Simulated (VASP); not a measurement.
# MgSe (001), 5 units in VASP

Wanted: how MgSe (001), 5 units relaxes, and what it costs to take an electron out.

Method: PBE; plane waves and PAW (Mg, Se), in VASP 6.6.1.

## Step 1: The structure

The cell holds 10 atoms: 5 Mg and 5 Se. Its edges and angles: a = 3.861 Å, b = 3.861 Å, c = 28.920 Å, α = 90.0°, β = 90.0°, γ = 90.0°. It derives from MgSe (rocksalt MgSe). Vacuum lies along c.

## Step 2: Surface relaxation

All atoms relax at the fixed cell.

The input, INCAR:

```
SYSTEM = MgSe
PREC = Normal
ENCUT = 300
EDIFF = 1E-05
NELM = 120
ISMEAR = 0
SIGMA = 0.05
LREAL = .FALSE.
ALGO = Fast
GGA = PE
NBANDS = 30
LORBIT = 11
LWAVE = .FALSE.
LCHARG = .FALSE.
KPAR = 4
IBRION = 2
NSW = 40
ISIF = 2
EDIFFG = -0.03
POTIM = 0.4
MAXMIX = 40
IDIPOL = 3
LDIPOL = .TRUE.
DIPOL = 0.5 0.5 0.5
```

The input, POSCAR:

```
MgSe
1.0
    3.8608030300      0.0000000000      0.0000000000
    0.0000000000      3.8608030300      0.0000000000
    0.0000000000      0.0000000000     28.9200000000
Mg Se
5 5
Direct
    0.5000000000      0.5000000000      0.3112033195
    0.0000000000      0.0000000000      0.4056016598
    0.5000000000      0.5000000000      0.5000000000
    0.0000000000      0.0000000000      0.5943983402
    0.5000000000      0.5000000000      0.6887966805
    0.0000000000      0.0000000000      0.3112033195
    0.5000000000      0.5000000000      0.4056016598
    0.0000000000      0.0000000000      0.5000000000
    0.5000000000      0.5000000000      0.5943983402
    0.0000000000      0.0000000000      0.6887966805
```

The input, KPOINTS:

```
Automatic mesh
0
Gamma
8 8 1
0 0 0
```

The projector-augmented-wave data sets are Mg and Se (PBE family, release 64).

Run with:

```sh
> mpirun -np 4 vasp_std
```

Log:

```text
[banner, memory and clock lines left out]
running    4 mpi-ranks, on    1 nodes
 distrk:  each k-point on    1 cores,    4 groups
 distr:  one band on    1 cores,    1 groups

 POSCAR found type information on POSCAR MgSe
 POSCAR found :  2 types and      10 ions
 LDA part: xc-table for (Slater+PW92), standard interpolation
 POSCAR, INCAR and KPOINTS ok, starting setup
 FFT: planning ... GRIDC
 FFT: planning ... GRID_SOFT
 FFT: planning ... GRID
 WAVECAR not read
 entering main loop
       N       E                     dE             d eps       ncg     rms          rms(c)
DAV:   1     0.198046586764E+03    0.19805E+03   -0.10116E+04   900   0.645E+02
DAV:   2    -0.100814589198E+02   -0.20813E+03   -0.20110E+03  1274   0.151E+02
DAV:   3    -0.378538293563E+02   -0.27772E+02   -0.27591E+02  1076   0.590E+01
DAV:   4    -0.386947185091E+02   -0.84089E+00   -0.83979E+00  1210   0.125E+01
DAV:   5    -0.387113986848E+02   -0.16680E-01   -0.16677E-01  1142   0.161E+00    0.683E+00
RMM:   6    -0.370198971933E+02    0.16915E+01   -0.22663E+00   900   0.452E+00    0.417E+00
RMM:   7    -0.367389065399E+02    0.28099E+00   -0.24536E+00   900   0.461E+00    0.194E+00
RMM:   8    -0.367375779551E+02    0.13286E-02   -0.35659E-01   900   0.205E+00    0.748E-01
RMM:   9    -0.367178224227E+02    0.19756E-01   -0.50776E-02   900   0.791E-01    0.143E-01
RMM:  10    -0.367202483824E+02   -0.24260E-02   -0.20426E-02   901   0.424E-01    0.226E-01
RMM:  11    -0.367189722027E+02    0.12762E-02   -0.27190E-03   900   0.197E-01    0.442E-02
RMM:  12    -0.367194429410E+02   -0.47074E-03   -0.17478E-03   900   0.139E-01    0.308E-02
RMM:  13    -0.367196807292E+02   -0.23779E-03   -0.23119E-04   918   0.559E-02    0.270E-02
RMM:  14    -0.367200231341E+02   -0.34240E-03   -0.88611E-05   770   0.306E-02    0.183E-02
RMM:  15    -0.367201166171E+02   -0.93483E-04   -0.72136E-05   797   0.237E-02    0.370E-03
RMM:  16    -0.367201978555E+02   -0.81238E-04   -0.15806E-05   635   0.121E-02    0.314E-03
RMM:  17    -0.367202136645E+02   -0.15809E-04   -0.48117E-06   514   0.575E-03    0.310E-03
RMM:  18    -0.367202255517E+02   -0.11887E-04   -0.19560E-06   443   0.439E-03    0.161E-03
RMM:  19    -0.367202346390E+02   -0.90872E-05   -0.29313E-06   551   0.518E-03
   1 F= -.36720235E+02 E0= -.36720235E+02  d E =-.367202E+02
 curvature:   0.00 expect dE= 0.000E+00 dE for cont linesearch  0.000E+00
 trial: gam= 0.00000 g(F)=  0.479E-01 g(S)=  0.000E+00 ort = 0.000E+00 (trialstep = 0.100E+01)
 search vector abs. value=  0.479E-01
 bond charge predicted
       N       E                     dE             d eps       ncg     rms          rms(c)
DAV:   1    -0.367608873875E+02   -0.40662E-01   -0.86817E-01  1056   0.352E+00    0.281E-01
RMM:   2    -0.367620139336E+02   -0.11265E-02   -0.40218E-02   900   0.765E-01    0.158E-01
RMM:   3    -0.367635022213E+02   -0.14883E-02   -0.54345E-03   901   0.305E-01    0.124E-01
RMM:   4    -0.367635920397E+02   -0.89818E-04   -0.29652E-03   900   0.185E-01    0.681E-02
RMM:   5    -0.367636534466E+02   -0.61407E-04   -0.60701E-04   895   0.896E-02    0.318E-02
RMM:   6    -0.367636352248E+02    0.18222E-04   -0.11555E-04   863   0.417E-02    0.319E-02
RMM:   7    -0.367635854203E+02    0.49805E-04   -0.69997E-05   819   0.283E-02    0.136E-02
RMM:   8    -0.367636026354E+02   -0.17215E-04   -0.18154E-05   624   0.152E-02    0.733E-03
RMM:   9    -0.367636038342E+02   -0.11988E-05   -0.66800E-06   579   0.898E-03
   2 F= -.36763604E+02 E0= -.36763604E+02  d E =-.433692E-01
[... from here on, the cycles between the ionic steps are left out ...]
   3 F= -.36838053E+02 E0= -.36838053E+02  d E =-.117818E+00
   4 F= -.36843707E+02 E0= -.36843707E+02  d E =-.123472E+00
   5 F= -.36862311E+02 E0= -.36862311E+02  d E =-.186044E-01
   6 F= -.36870359E+02 E0= -.36870359E+02  d E =-.266516E-01
   7 F= -.36873513E+02 E0= -.36873513E+02  d E =-.315450E-02
   8 F= -.36875206E+02 E0= -.36875206E+02  d E =-.484729E-02
   9 F= -.36875758E+02 E0= -.36875758E+02  d E =-.551771E-03
  10 F= -.36876663E+02 E0= -.36876663E+02  d E =-.145714E-02
  11 F= -.36877094E+02 E0= -.36877094E+02  d E =-.430451E-03
 ZBRENT: can't locate minimum, use default step
 trial-energy change:   -0.000430  1 .order   -0.000424   -0.000471   -0.000376
 step:   4.8031(harm=  5.9817)  dis= 0.01399  next Energy=   -36.877836 (dE=-0.117E-02)
 bond charge predicted
       N       E                     dE             d eps       ncg     rms          rms(c)
DAV:   1    -0.368764438467E+02    0.65410E-03   -0.32956E-01   924   0.225E+00    0.205E-01
RMM:   2    -0.368776342746E+02   -0.11904E-02   -0.14348E-02   900   0.492E-01    0.326E-02
RMM:   3    -0.368777917530E+02   -0.15748E-03   -0.13840E-03   897   0.175E-01    0.179E-02
RMM:   4    -0.368778190893E+02   -0.27336E-04   -0.25698E-04   880   0.754E-02    0.213E-02
RMM:   5    -0.368778224626E+02   -0.33733E-05   -0.52753E-05   741   0.351E-02
  12 F= -.36877822E+02 E0= -.36877822E+02  d E =-.115933E-02
 curvature:  -6.92 expect dE=-0.180E-03 dE for cont linesearch -0.207E-04
 trial: gam= 0.00000 g(F)=  0.260E-04 g(S)=  0.000E+00 ort = 0.538E-04 (trialstep = 0.192E+01)
 search vector abs. value=  0.260E-04
 reached required accuracy - stopping structural energy minimisation
```

Run time: 53 s. Hardware: 4 MPI ranks of Intel Xeon 6975P-C (Granite Rapids), shared host; peak memory 0.93 GiB.

The logs omit lines about the potential files and the build; timing stands in the text.

From OUTCAR (step 2):

```text
ion  position               nearest neighbor table
   1  0.500  0.500  0.311-   7 2.73   6 2.73   6 2.73   6 2.73   6 2.73
   2  0.000  0.000  0.406-   8 2.73   6 2.73   7 2.73   7 2.73   7 2.73   7 2.73
   3  0.500  0.500  0.500-   7 2.73   9 2.73   8 2.73   8 2.73   8 2.73   8 2.73
   4  0.000  0.000  0.594-   8 2.73  10 2.73   9 2.73   9 2.73   9 2.73   9 2.73
   5  0.500  0.500  0.689-   9 2.73  10 2.73  10 2.73  10 2.73  10 2.73
   6  0.000  0.000  0.311-   2 2.73   1 2.73   1 2.73   1 2.73   1 2.73
   7  0.500  0.500  0.406-   3 2.73   1 2.73   2 2.73   2 2.73   2 2.73   2 2.73
   8  0.000  0.000  0.500-   2 2.73   4 2.73   3 2.73   3 2.73   3 2.73   3 2.73
   9  0.500  0.500  0.594-   3 2.73   5 2.73   4 2.73   4 2.73   4 2.73   4 2.73
  10  0.000  0.000  0.689-   4 2.73   5 2.73   5 2.73   5 2.73   5 2.73

  LATTYP: Found a simple tetragonal cell.
 ALAT       =     3.8608030300
 C/A-ratio  =     7.4906696289

 Subroutine GETGRP returns: Found 16 space group operations
 (whereof 16 operations were pure point group operations)

The static configuration has the point symmetry D_4h.

 Found     15 irreducible k-points:

   k-points           NKPTS =     15   k-points in BZ     NKDIM =     15   number of bands    NBANDS=     30

   dimension x,y,z NGX =    16 NGY =   16 NGZ =  126
   dimension x,y,z NGXF=    32 NGYF=   32 NGZF=  252

   ENCUT  =  300.0 eV  22.05 Ry    4.70 a.u.   5.45  5.45 40.84*2*pi/ulx,y,z

   NELECT =      40.0000    total number of electrons

 k-points in reciprocal lattice and weights: Automatic mesh
   0.00000000  0.00000000  0.00000000       0.016
   0.12500000  0.00000000  0.00000000       0.062
   0.25000000  0.00000000  0.00000000       0.062
   0.37500000  0.00000000  0.00000000       0.062
   0.50000000  0.00000000  0.00000000       0.031
   0.12500000  0.12500000  0.00000000       0.062
   0.25000000  0.12500000  0.00000000       0.125
   0.37500000  0.12500000  0.00000000       0.125
   0.50000000  0.12500000  0.00000000       0.062
[...]
0.50000000  0.37500000  0.00000000       0.062
   0.50000000  0.50000000  0.00000000       0.016

 dipolmoment           0.000000      0.000000     -0.000000 electrons x Angstroem

 average (electrostatic) potential at core
       1 -42.7168       2 -42.4832       3 -42.4338       4 -42.4832       5 -42.7168
       6 -58.0094       7 -58.2484       8 -58.0166       9 -58.2484      10 -58.0094

 E-fermi :  -1.0941

 k-point     1 :       0.0000    0.0000    0.0000
  band No.  band energies     occupation
    ...
     16      -1.6990      2.00000
     17      -1.6990      2.00000
     18      -1.6916      2.00000
     19      -1.3644      2.00000
     20      -1.3644      2.00000
     21       0.7978      0.00000
     22       1.1066      0.00000
     23       1.2903      0.00000
     24       2.0778      0.00000
     25       2.6002      0.00000
    ...

 k-point     2 :       0.1250    0.0000    0.0000
  band No.  band energies     occupation
    ...
     16      -1.9584      2.00000
     17      -1.7227      2.00000
     18      -1.6630      2.00000
     19      -1.4445      2.00000
     20      -1.3577      2.00000
     21       1.3281      0.00000
     22       1.7099      0.00000
     23       1.7265      0.00000
     24       2.3813      0.00000
     25       2.8392      0.00000
    ...

 k-point     3 :       0.2500    0.0000    0.0000
  band No.  band energies     occupation
    ...
     16      -1.8070      2.00000
     17      -1.7345      2.00000
     18      -1.7272      2.00000
     19      -1.5836      2.00000
     20      -1.3697      2.00000
     21       2.0413      0.00000
     22       2.2999      0.00000
     23       2.5202      0.00000
     24       2.8412      0.00000
     25       3.0200      0.00000
    ...

  Total       -1.0323855     -1.0323855      0.2192511      0.0000000      0.0000000      0.0000000
  in kB       -3.8370626     -3.8370626      0.8148895      0.0000000      0.0000000      0.0000000
  external PRESSURE =      -2.2864119 kB  Pullay stress =       0.0000000 kB

  energy-cutoff  :      300.00
  volume of cell :      431.08
      direct lattice vectors                 reciprocal lattice vectors
     3.860803030  0.000000000  0.000000000     0.259013473  0.000000000  0.000000000
     0.000000000  3.860803030  0.000000000     0.000000000  0.259013473  0.000000000
     0.000000000  0.000000000 28.920000000     0.000000000  0.000000000  0.034578147

 POSITION                                       TOTAL-FORCE (eV/Angst)
 -----------------------------------------------------------------------------------
      1.93040      1.93040      9.09879         0.000000      0.000000     -0.011686
      0.00000      0.00000     11.61705         0.000000     -0.000000     -0.006669
      1.93040      1.93040     14.46000         0.000000     -0.000000      0.000000
      0.00000      3.86080     17.30295         0.000000     -0.000000      0.006669
      1.93040      1.93040     19.82121         0.000000     -0.000000      0.011686
      0.00000      0.00000      8.83601        -0.000000     -0.000000     -0.008044
      1.93040      1.93040     11.72978        -0.000000      0.000000      0.009526
      0.00000      0.00000     14.46000         0.000000     -0.000000      0.000000
      1.93040      1.93040     17.19022         0.000000      0.000000     -0.009526
      0.00000      0.00000     20.08399         0.000000     -0.000000      0.008044
 -----------------------------------------------------------------------------------
    total drift:                                0.000000     -0.000000     -0.000000

  FREE ENERGIE OF THE ION-ELECTRON SYSTEM (eV)
  ---------------------------------------------------
  free  energy   TOTEN  =       -36.8778224626 eV

  energy  without entropy=      -36.8778224626  energy(sigma->0) =      -36.87782246

 reached required accuracy - stopping structural energy minimisation

 vacuum level on the upper side and lower side of the slab         3.977         3.977

 total charge
# of ion       s       p       d       tot
------------------------------------------
    1        0.145   0.113   0.029   0.287
    2        0.141   0.118   0.031   0.291
    3        0.141   0.120   0.033   0.294
    4        0.141   0.118   0.031   0.291
    5        0.145   0.113   0.029   0.287
    6        1.438   2.449   0.009   3.895
    7        1.435   2.507   0.013   3.954
    8        1.435   2.484   0.011   3.930
    9        1.435   2.507   0.013   3.954
   10        1.438   2.449   0.009   3.895
--------------------------------------------------
tot          7.894  12.976   0.208  21.078

[... 3 further parts left out ...]
```

CONTCAR:

```
MgSe
   1.00000000000000
     3.8608030300000000    0.0000000000000000    0.0000000000000000
     0.0000000000000000    3.8608030300000000    0.0000000000000000
     0.0000000000000000    0.0000000000000000   28.9200000000000017
  Mg              Se
     5     5
Direct
     0.5000000000000000    0.5000000000000000    0.3146194103655849
     0.0000000000000000    0.0000000000000000    0.4016961385390347
     0.5000000000000000    0.5000000000000000    0.5000000000000000
     0.0000000000000000    1.0000000000000000    0.5983038614609656
     0.5000000000000000    0.5000000000000000    0.6853805896344153
     0.0000000000000000    0.0000000000000000    0.3055329534871347
     0.5000000000000000    0.5000000000000000    0.4055938948702713
     0.0000000000000000    0.0000000000000000    0.5000000000000000
     0.5000000000000000    0.5000000000000000    0.5944061051297288
     0.0000000000000000    0.0000000000000000    0.6944670465128656
```

The gap is read on the k-mesh alone, so it is an upper bound where the band edges lie off the mesh. The run keeps the 16 symmetry operations of its start, so it cannot find a distortion of lower symmetry.

The steps of the relaxation:

| step | energy less that of the first step (eV) | largest force (eV/Å) |
| --- | --- | --- |
| 1 | 0.0000 | 0.5776 |
| 2 | -0.0434 | 0.4601 |
| 3 | -0.1178 | 0.2704 |
| 4 | -0.1235 | 0.3172 |
| 5 | -0.1421 | 0.2161 |
| 6 | -0.1501 | 0.1106 |
| 7 | -0.1533 | 0.0645 |
| 8 | -0.1550 | 0.0442 |
| 9 | -0.1555 | 0.0314 |
| 10 | -0.1564 | 0.0469 |
| 11 | -0.1569 | 0.0335 |
| 12 | -0.1576 | 0.0117 |

The atoms that moved most (Å):

| atom | dx | dy | dz | length |
| --- | --- | --- | --- | --- |
| Se6 | 0.000 | 0.000 | -0.164 | 0.164 |
| Se10 | 0.000 | 0.000 | 0.164 | 0.164 |
| Mg2 | 0.000 | 0.000 | -0.113 | 0.113 |
| Mg4 | 0.000 | 0.000 | 0.113 | 0.113 |
| Mg5 | 0.000 | 0.000 | -0.099 | 0.099 |
| Mg1 | 0.000 | 0.000 | 0.099 | 0.099 |

The relaxed structure:

```cif
data_structure
_symmetry_space_group_name_H-M 'P 1'
_symmetry_Int_Tables_number 1
_cell_length_a 3.8608
_cell_length_b 3.8608
_cell_length_c 28.9200
_cell_angle_alpha 90.000
_cell_angle_beta 90.000
_cell_angle_gamma 90.000
_cell_volume 431.08
loop_
_atom_site_label
_atom_site_type_symbol
_atom_site_fract_x
_atom_site_fract_y
_atom_site_fract_z
_atom_site_occupancy
Mg1 Mg 0.50000 0.50000 0.31462 1
Mg2 Mg 0.00000 0.00000 0.40170 1
Mg3 Mg 0.50000 0.50000 0.50000 1
Mg4 Mg 0.00000 0.00000 0.59830 1
Mg5 Mg 0.50000 0.50000 0.68538 1
Se6 Se 0.00000 0.00000 0.30553 1
Se7 Se 0.50000 0.50000 0.40559 1
Se8 Se 0.00000 0.00000 0.50000 1
Se9 Se 0.50000 0.50000 0.59441 1
Se10 Se 0.00000 0.00000 0.69447 1
```

Numbers from this step:

```yaml
electronic_cycles: 91
electrons: 40
free_energy_toten: -36.88 eV
fermi_energy: -1.094 eV
metallic: no
dipole_moment: 0, 0, 0 e·Å
gap_on_the_k_mesh: 1.813 eV
least_direct_gap_on_the_k_mesh: 2.162 eV
```

The run ended after 12 ionic steps, 0.158 eV below its first step, once the forces on the free atoms met EDIFFG = -0.03.

[end of part 1 of 3]

[Lines on the potential files, build, host, timing and source positions are cut from VASP's logs without a mark.]

[Logs are printed without paths, hosts, clocks, repeated set-up lines and the standing remarks that a program may print on its own settings, such as how far it seeks lower states.]

[Hosts, paths, dates, database ids (printed as entryN), source tags and the programs' standing remarks are cut or masked in the printed files.]

[Runs that stopped without an error message from VASP are left out.]

[In band tables of VASP the shares of atoms and orbitals are scaled to a sum of 1 inside the atoms' spheres.]
